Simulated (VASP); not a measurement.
Given:

```xyz
3
Lattice="1.6723 -2.8965 0.0000 1.6723 2.8965 0.0000 0.0000 0.0000 5.6073" Properties=species:S:1:pos:R:3 pbc="T T T"
Ti     0.0000     0.0000     0.0000
S      1.6723     0.9655     1.4300
S      1.6723    -0.9655     4.1773
```

All values below come from PBEsol GGA, VASP's PBE PAW potentials (set 64) (plane waves; VASP 6.6.1). Numerical set-up: 480 eV cut-off, 16×16×8 Γ-centred mesh, first-order Methfessel-Paxton smearing of 0.10 eV, potentials Ti_sv S.

Without a dispersion term in the relaxation, distances and binding between the weakly bound layers, chains or molecules are unreliable, and so is what depends on them.

Each row applies one change to this cell, which was relaxed at other settings and keeps the small stress of the first row. That row is a single point with the ions held as given, while all the others relax them, so its stress lies off their trend and is not the zero for their slope; at a fixed cut-off the stress holds a Pulay part, so it need not integrate to ΔE exactly. Stress is in GPa, positive when the cell is compressed.

| change | ΔE (meV/atom) | σxx | σyy | σzz | largest shear component, with its sign (GPa) |
|---|---|---|---|---|---|
| none | 0.0 | 0.20 | 0.20 | -0.17 | 0.00 |
| uniaxial strain of +0.5 % along z with the ions relaxed | -0.1 | 0.31 | 0.31 | -0.04 | 0.00 |
| uniaxial strain of -0.5 % along z with the ions relaxed | 0.1 | 0.38 | 0.38 | 0.31 | 0.00 |
| uniaxial strain of +1.0 % along z with the ions relaxed | -0.1 | 0.27 | 0.27 | -0.17 | 0.00 |
| uniaxial strain of -1.0 % along z with the ions relaxed | 0.4 | 0.43 | 0.43 | 0.53 | 0.00 |
| uniaxial strain of +1.5 % along z with the ions relaxed | -0.1 | 0.25 | 0.25 | -0.29 | 0.00 |
| uniaxial strain of -1.5 % along z with the ions relaxed | 0.9 | 0.49 | 0.49 | 0.79 | 0.00 |
| uniaxial strain of +2.0 % along z with the ions relaxed | 0.0 | 0.22 | 0.22 | -0.39 | 0.00 |
| uniaxial strain of -2.0 % along z with the ions relaxed | 1.5 | 0.55 | 0.55 | 1.08 | 0.00 |
| uniaxial strain of +2.5 % along z with the ions relaxed | 0.2 | 0.20 | 0.20 | -0.48 | 0.00 |
| uniaxial strain of -2.5 % along z with the ions relaxed | 2.2 | 0.62 | 0.62 | 1.40 | 0.00 |
| uniaxial strain of +3.0 % along z with the ions relaxed | 0.4 | 0.19 | 0.19 | -0.56 | 0.00 |
| uniaxial strain of -3.0 % along z with the ions relaxed | 3.2 | 0.69 | 0.69 | 1.76 | 0.00 |

Failed runs are left out, and for metals the shear rows, which the mesh's noise covers.

The compound is TiS2 in the 1T layered structure.
